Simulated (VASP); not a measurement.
Input:

```yaml
crystal:
  lattice:
    - [3.88117, 0.00000, 0.00000]
    - [0.00000, 3.88117, 0.00000]
    - [0.00000, 0.00000, 4.15985]
  atoms:
    - { symbol: Pb, position: [0.00000, 0.00000, 0.00038] }
    - { symbol: Ti, position: [0.50000, 0.50000, 0.53763] }
    - { symbol: O, position: [0.50000, 0.50000, 0.11010] }
    - { symbol: O, position: [0.50000, 0.00000, 0.61654] }
    - { symbol: O, position: [0.00000, 0.50000, 0.61654] }
```

The numbers are results of PBEsol GGA, VASP's PBE PAW potentials (set 64) (plane waves; VASP), not measurements. Numerical set-up: 520 eV cut-off, Gaussian smearing of 0.050 eV, potentials Pb_d Ti_sv O.

Unless said otherwise, spin-orbit coupling is left out, though it shifts the bands of the heavy elements here.

Question: Give the energies of bands 13 to 25 at the high-symmetry points, in eV from the valence-band maximum.

Answer: 
```csv
band,Γ,X,M,Z,R,A
13,-6.22,-7.35,-8.01,-7.45,-7.82,-7.07
14,-4.09,-4.79,-4.96,-4.07,-5.01,-5.37
15,-4.09,-3.52,-4.39,-4.06,-4.33,-5.37
16,-3.66,-3.41,-3.49,-4.06,-3.52,-5.09
17,-2.35,-3.10,-3.49,-2.58,-3.31,-4.38
18,-2.35,-2.93,-2.91,-2.58,-3.06,-4.32
19,-1.98,-2.19,-2.91,-2.13,-2.95,-4.06
20,-1.84,-2.19,-2.19,-1.31,-2.08,-0.81
21,-1.46,-1.77,-1.83,-1.31,-1.14,-0.81
22,-1.46,0.00,-0.57,-0.48,-0.87,-0.60
23,1.65,2.87,3.17,1.64,3.02,3.34
24,2.75,2.90,3.33,2.65,3.61,3.34
25,2.75,3.21,3.33,3.57,3.65,3.69
```

The gap is indirect, 1.64 eV, from the valence maximum at X to the conduction minimum at Γ-Z at 0.89.

The structure comes from a measured TiPbO3 entry (P4mm) of the Crystallography Open Database, whose conditions weren't checked. It was relaxed first.
